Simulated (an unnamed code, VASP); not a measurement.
# C: VASP beside the unnamed code, part 2 of 2

Aim: how closely do two programs agree when they are given the same cell, functional and k mesh? Of the first pair: The structure shown is frame 50 of the unnamed code's trajectory.

VASP 6.6.1 and the unnamed code.

So far. Step 3 (VASP: single point, PBEsol, pair 1): The run ends at a pressure of -6.96 GPa, with forces up to 7.9 eV/Å.

### Step 6. VASP: single point, PBEsol, pair 2

Level of this step: PBEsol; plane waves and PAW (C) (VASP).

The same cell, functional, mesh and smearing now go to VASP, with its own data sets.

INCAR reads:

```
SYSTEM = C
PREC = Accurate
ENCUT = 520
EDIFF = 1E-06
NELM = 120
ISMEAR = -1
SIGMA = 0.1
LREAL = Auto
ALGO = Normal
GGA = PS
NBANDS = 100
LORBIT = 11
LWAVE = .FALSE.
LCHARG = .FALSE.
ISIF = 2
LASPH = .TRUE.
GGA_COMPAT = .FALSE.
EFERMI = MIDGAP
```

POSCAR reads:

```
C
1.0
    6.5121219206      0.0000000000      0.0000000000
    0.0000000000      6.5121219206      0.0000000000
    0.0000000000      0.0000000000      6.5121219206
C
36
Direct
    0.3042627310      0.3702797689      0.8179747039
    0.1466795327      0.6886875053      0.7527839711
    0.0789854684      0.9877212065      0.2832379403
    0.4809615112      0.3502537311      0.1258975200
    0.3329632071      0.6288475630      0.5264611200
    0.6525169602      0.0007195933      0.7193824159
    0.4327207068      0.9499791306      0.3608984949
    0.3705764464      0.8482717411      0.5207626702
    0.6956829211      0.0223779594      0.1244660358
    0.2519648772      0.8912342353      0.7180192658
    0.6612703282      0.4844611385      0.4282468962
    0.4197882093      0.7024119106      0.9566540793
    0.0077557024      0.5289644515      0.6761009781
    0.3221713330      0.2906078883      0.2548112612
    0.4409624136      0.9268937335      0.8318552794
    0.0951210692      0.2517173388      0.7700288878
    0.0651002861      0.0250534314      0.7551363534
    0.0150519295      0.4247185531      0.4703342532
    0.6028703160      0.8964965753      0.2556102328
    0.8733038156      0.3082554388      0.1361806506
    0.8421887776      0.4002741398      0.3685035430
    0.6866387108      0.2622206741      0.8103547606
    0.9019250671      0.1023472853      0.1658464035
    0.5662048477      0.5819457999      0.0729141754
    0.8855116766      0.9147242746      0.7977699225
    0.6549957221      0.2363742600      0.0559550335
    0.9292396662      0.3674794528      0.8722631531
    0.1140930727      0.5922393725      0.1477992906
    0.5259064621      0.5100993256      0.5703254708
    0.6085296081      0.6403568684      0.2612428055
    0.5360129989      0.4083232827      0.7685005074
    0.2297501518      0.5646439125      0.9157511289
    0.9280524956      0.9083288170      0.0037631481
    0.2127917777      0.4494538087      0.3492952110
    0.2806363306      0.0694308254      0.2460982794
    0.0200553678      0.7936770937      0.1913560611
```

KPOINTS reads:

```
Automatic mesh
0
Gamma
1 1 1
0 0 0
```

The projector-augmented-wave data sets are C (PBE family, release 64).

On the command line:

```console
> mpirun -np 4 vasp_gam
```

Output:

```text
[banner, memory and clock lines left out]
running    4 mpi-ranks, on    1 nodes
[...]
[... a notice as in an earlier step ...]

 LDA part: xc-table for (Slater+PW92), standard interpolation
 POSCAR, INCAR and KPOINTS ok, starting setup
[...]
entering main loop
       N       E                     dE             d eps       ncg     rms          rms(c)
DAV:   1     0.970208001126E+03    0.97021E+03   -0.85466E+04   200   0.145E+03
DAV:   2    -0.218495488656E+03   -0.11887E+04   -0.11118E+04   264   0.330E+02
DAV:   3    -0.313537525952E+03   -0.95042E+02   -0.91514E+02   248   0.901E+01
DAV:   4    -0.316305328479E+03   -0.27678E+01   -0.27480E+01   248   0.165E+01
[...]
DAV:  15    -0.301262421126E+03   -0.25358E-04   -0.31282E-05   232   0.181E-02    0.594E-03
DAV:  16    -0.301262423455E+03   -0.23290E-05   -0.32313E-06   208   0.613E-03    0.338E-03
DAV:  17    -0.301262424321E+03   -0.86581E-06   -0.11272E-06   160   0.357E-03
   1 F= -.30126242E+03 E0= -.30119521E+03  d E =-.134422E+00
```

OUTCAR, selected parts (step 6):

```text
  Total        1.8732907     -7.1450970     13.4105557    -10.7301923     -1.2731325      8.0582260
  in kB       10.8679641    -41.4525394     77.8018259    -62.2515999     -7.3861247     46.7500905
  external PRESSURE =      15.7390835 kB  Pullay stress =       0.0000000 kB

 POSITION                                       TOTAL-FORCE (eV/Angst)
 -----------------------------------------------------------------------------------
      1.98140      2.41131      5.32675        -0.988538     -0.814000      2.362378
      0.95520      4.48482      4.90222         1.059443     -4.701570     -3.016934
      0.51436      6.43216      1.84448        -1.019291      1.068768     -2.518078
      3.13208      2.28090      0.81986         0.848742      2.190705     -1.861400
      2.16830      4.09513      3.42838         1.402913     -2.914255     -0.352457
      4.24927      0.00469      4.68471         0.235140      0.168770      2.972402
      2.81793      6.18638      2.35021         0.419873      3.910009     -4.233350
      2.41324      5.52405      3.39127        -3.859634     -3.116457      4.069571
      4.53037      0.14573      0.81054         2.079419     -0.015042      0.691238
      1.64083      5.80383      4.67583        -1.784281      3.569627     -1.470142
      4.30627      3.15487      2.78880        -0.405724      3.462684     -4.158356
      2.73371      4.57419      6.22985         2.485853      2.404971     -0.968941
      0.05051      3.44468      4.40285        -2.473598     -0.361009      1.496644
      2.09802      1.89247      1.65936         1.716887     -1.117585     -1.486633
[...]
-----------------------------------------------------------------------------------
    total drift:                                0.016561     -0.059349      0.020035

  FREE ENERGIE OF THE ION-ELECTRON SYSTEM (eV)
  ---------------------------------------------------
  free  energy   TOTEN  =      -301.2624243206 eV

  energy  without entropy=     -301.1280024097  energy(sigma->0) =     -301.19521337

[... 2 parts as in an earlier step ...]

[... 1 further part left out ...]
[key lines of the parts left out:]
E-fermi :   6.0761
```

The run ends at a pressure of 1.57 GPa, with forces up to 7.5 eV/Å.

### Step 7. Differences

Forces on 9 of the 36 atoms, those with the largest forces and the largest differences (eV/Å; atoms numbered as in POSCAR):

| atom | unnamed code x, y, z | VASP x, y, z |
| --- | --- | --- |
| C4 | 0.892, 2.276, -1.905 | 0.849, 2.191, -1.861 |
| C8 | -3.901, -3.144, 4.140 | -3.860, -3.116, 4.070 |
| C9 | 2.120, 0.073, 0.646 | 2.079, -0.015, 0.691 |
| C19 | -0.762, -6.199, 1.418 | -0.781, -6.097, 1.405 |
| C20 | -3.488, 4.863, -1.458 | -3.395, 4.830, -1.472 |
| C23 | 5.447, -4.976, 1.695 | 5.442, -4.860, 1.708 |
| C25 | -4.803, 0.072, -3.670 | -4.777, 0.072, -3.637 |
| C29 | -2.222, -0.113, 6.409 | -2.165, -0.123, 6.363 |
| C34 | -2.815, 5.512, 0.353 | -2.748, 5.500, 0.354 |

The forces differ by 42 meV/Å r.m.s., which is 1.5 % of the r.m.s. force of 2.694 eV/Å (both taken over all components).

### Step 8. The unnamed code: dynamics, PBEsol

One frame of this run of dynamics is then solved in both programs, so the motion causes no difference.

The structure compared here is frame 150 of the unnamed code's trajectory.

This is the run of step 2 again, met here at its other cell.

### Step 9. VASP: single point, PBEsol, pair 3

The same cell, functional, mesh and smearing now go to VASP, with its own data sets.

INCAR is that of step 6.

POSCAR reads:

```
C
1.0
    6.5121219206      0.0000000000      0.0000000000
    0.0000000000      6.5121219206      0.0000000000
    0.0000000000      0.0000000000      6.5121219206
C
36
Direct
    0.3238463631      0.3095674535      0.8306155913
    0.1606338169      0.6006481524      0.7104467724
    0.1009002915      0.9844083079      0.2481473811
    0.4536429195      0.2888424116      0.0498964860
    0.3106878257      0.5775845486      0.5393880893
    0.7009732090      0.9508963554      0.7214003450
    0.4276822569      0.9125716614      0.3732949152
    0.3822552818      0.7833557268      0.5315304354
    0.7239156541      0.0352028114      0.1789220187
    0.1808088077      0.8208459647      0.6710540824
    0.5810052462      0.4657177855      0.3597153168
    0.4661823039      0.6883707115      0.8747756982
    0.9903166861      0.4432567503      0.6742364553
    0.3228552883      0.3365755474      0.2380643389
    0.5165961327      0.8295789093      0.7286416099
    0.1115515048      0.1614472230      0.8045021368
    0.0719487451      0.9512303357      0.7555308485
    0.9509600705      0.4464097932      0.4223526576
    0.6186310774      0.8624485334      0.3135477230
    0.8513575127      0.3516260948      0.0789222017
    0.8025553059      0.4297884828      0.2811963631
    0.7105212489      0.1645419132      0.7669091674
    0.9380774922      0.1082531944      0.2159251650
    0.6564698960      0.6814485438      0.0053873377
    0.8825808346      0.8100619221      0.7888715940
    0.6939768719      0.2160836387      0.0353850869
    0.9281242080      0.2947977669      0.8179822284
    0.1636494238      0.6190122128      0.1315984268
    0.4596492566      0.4221304566      0.5499376461
    0.6365645562      0.6557051683      0.2428343663
    0.5046236910      0.2874923140      0.6864152813
    0.2720936465      0.5495558965      0.9049425167
    0.8559985621      0.7758171701      0.0012478390
    0.1642446215      0.4881238464      0.3142098727
    0.2897831188      0.0928729541      0.2865543709
    0.0621132413      0.8135119497      0.1456623527
```

KPOINTS is that of step 6.

On the command line:

```console
> mpirun -np 4 vasp_gam
```

Output:

```text
[... set-up lines as in an earlier step ...]
 entering main loop
       N       E                     dE             d eps       ncg     rms          rms(c)
DAV:   1     0.991761434055E+03    0.99176E+03   -0.85497E+04   200   0.145E+03
DAV:   2    -0.226555239988E+03   -0.12183E+04   -0.11176E+04   260   0.332E+02
DAV:   3    -0.316912712707E+03   -0.90357E+02   -0.88279E+02   240   0.905E+01
DAV:   4    -0.319465556886E+03   -0.25528E+01   -0.25273E+01   248   0.156E+01
[...]
DAV:  15    -0.303879143714E+03   -0.68524E-05   -0.89439E-06   232   0.105E-02    0.356E-03
DAV:  16    -0.303879144809E+03   -0.10953E-05   -0.18576E-06   160   0.440E-03    0.159E-03
DAV:  17    -0.303879145007E+03   -0.19732E-06   -0.33595E-07   136   0.195E-03
   1 F= -.30387915E+03 E0= -.30381279E+03  d E =-.132713E+00
```

Hardware: 4 MPI ranks of AMD EPYC 7R43 (Zen 3), shared host.

OUTCAR, selected parts (step 9):

```text
  Total      -11.3709812      5.9383499      1.0662811    -21.1461004     -5.0232269     -7.4432471
  in kB      -65.9691602     34.4515527      6.1860688   -122.6798689    -29.1424334    -43.1822685
  external PRESSURE =      -8.4438463 kB  Pullay stress =       0.0000000 kB

 POSITION                                       TOTAL-FORCE (eV/Angst)
 -----------------------------------------------------------------------------------
      2.10893      2.01594      5.40907         1.777218     -3.287619      5.496005
      1.04607      3.91149      4.62652        -0.414090     -2.834262     -0.988219
      0.65708      6.41059      1.61597         1.088418      3.301814     -0.028322
      2.95418      1.88098      0.32493        -2.285798     -0.422913     -1.813702
      2.02324      3.76130      3.51256        -3.032030     -3.703694     -1.915321
      4.56482      6.19235      4.69785         1.439960     -2.678114      0.040671
      2.78512      5.94278      2.43094        -0.345988      4.887127     -2.526026
      2.48929      5.10131      3.46139        -4.407092      2.846366      5.164617
      4.71423      0.22924      1.16516         4.175720      0.597338      0.914930
      1.17745      5.34545      4.36999         4.659208     -3.694212     -4.070783
      3.78358      3.03281      2.34251        -0.656377     -0.293729     -1.634225
      3.03584      4.48275      5.69665         4.466317     -0.654545      3.453625
      6.44906      2.88654      4.39071        -0.376625      2.778427     -4.506476
      2.10247      2.19182      1.55030         3.013298     -4.666492      1.688435
[...]
-----------------------------------------------------------------------------------
    total drift:                               -0.045114      0.042060      0.002031

  FREE ENERGIE OF THE ION-ELECTRON SYSTEM (eV)
  ---------------------------------------------------
  free  energy   TOTEN  =      -303.8791450066 eV

  energy  without entropy=     -303.7464317214  energy(sigma->0) =     -303.81278836

[... 2 parts as in an earlier step ...]

[... 1 further part left out ...]
[key lines of the parts left out:]
E-fermi :   6.3805
```

The run ends at a pressure of -0.84 GPa, with forces up to 10 eV/Å.

### Step 10. Comparison

Forces on 9 of the 36 atoms, those with the largest forces and the largest differences (eV/Å; atoms numbered as in POSCAR):

| atom | unnamed code x, y, z | VASP x, y, z |
| --- | --- | --- |
| C8 | -4.414, 2.853, 5.286 | -4.407, 2.846, 5.165 |
| C10 | 4.735, -3.713, -4.108 | 4.659, -3.694, -4.071 |
| C17 | -3.483, 5.245, 2.484 | -3.401, 5.290, 2.437 |
| C18 | 4.700, -0.115, 3.399 | 4.601, -0.110, 3.343 |
| C23 | -6.610, 1.989, -1.541 | -6.550, 2.003, -1.553 |
| C25 | -0.806, 7.134, 0.434 | -0.803, 7.064, 0.459 |
| C26 | -9.318, -3.934, -0.884 | -9.252, -3.893, -0.882 |
| C29 | 5.167, 1.987, -5.329 | 5.151, 1.957, -5.271 |
| C36 | -2.497, -7.179, -3.399 | -2.454, -7.123, -3.336 |

The forces differ by 40 meV/Å r.m.s., which is 1.3 % of the r.m.s. force of 2.977 eV/Å (both taken over all components).

### Step 11. Results

```
r.m.s. force difference (single point, PBEsol, pair 1) : 1.7 % of the r.m.s. force
r.m.s. force difference (single point, PBEsol, pair 2) : 1.5 % of the r.m.s. force
r.m.s. force difference (single point, PBEsol, pair 3) : 1.3 % of the r.m.s. force
```

In words: The r.m.s. force difference is 1.7 % of the r.m.s. force (single point, PBEsol, pair 1), within the 3 % picked in this series as the mark of a large difference. 12 further pairs of this series are not shown here. Such differences can come from data sets, numerical settings and the points named under the comparisons, not from the functional's error against experiment.

[Lines on the potential files, build, host, timing and source positions are cut from VASP's logs without a mark.]

[Logs are printed without paths, hosts, clocks, repeated set-up lines and the standing remarks that a program may print on its own settings, such as how far it seeks lower states.]

[Hosts, paths, dates, database ids (printed as entryN), source tags and the programs' standing remarks are cut or masked in the printed files.]

[VASP runs that did not converge can be left out without a line of their own.]
